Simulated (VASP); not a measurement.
```yaml
crystal:
  lattice:
    - [0.00000, 2.40500, 2.40500]
    - [2.40500, 0.00000, 2.40500]
    - [2.40500, 2.40500, 0.00000]
  atoms:
    - { symbol: Ca, position: [0.00000, 0.00000, 0.00000] }
    - { symbol: O, position: [0.50000, 0.50000, 0.50000] }
```

Calculation: r2SCAN meta-GGA, VASP's PBE PAW potentials (set 64) (plane waves; VASP). Numerical set-up: 520 eV cut-off, 12×12×12 Γ-centred mesh, Gaussian smearing of 0.010 eV, potentials Ca_sv O.

Q: Give the direction-averaged independent-particle dielectric function (no local fields, no excitons; a broadening of 0.1 eV leaves a tail below the gap, and fine structure carries the noise of the k-mesh).

A: 
```csv
ħω (eV),ε₁,ε₂
0.00,3.54,0.00
0.40,3.55,0.00
0.90,3.57,0.00
1.30,3.60,0.00
1.80,3.65,0.00
2.20,3.72,0.00
2.70,3.83,0.00
3.10,3.94,0.00
3.60,4.15,0.00
4.10,4.50,0.00
4.50,5.05,0.05
5.00,5.22,1.34
5.40,5.09,0.54
5.90,4.87,2.75
6.30,4.64,1.14
6.80,3.83,3.17
7.30,4.10,2.79
7.70,3.72,2.63
8.20,3.78,3.24
8.60,4.37,3.87
9.10,2.68,3.55
9.50,1.64,3.92
10.00,2.27,5.51
10.50,-1.45,5.38
```
Absorption sets in near 5 eV and grows towards 10 eV. The rapid ups and downs of ε₂ on the way come largely from the 12×12×12 mesh, so single peaks and their heights shouldn't be read as features of the crystal. ε₁(0) averages 3.54, so the electronic refractive index below the gap tends to √3.54 = 1.88.

The compound is CaO in the rock salt structure. The cell was not relaxed at this level.
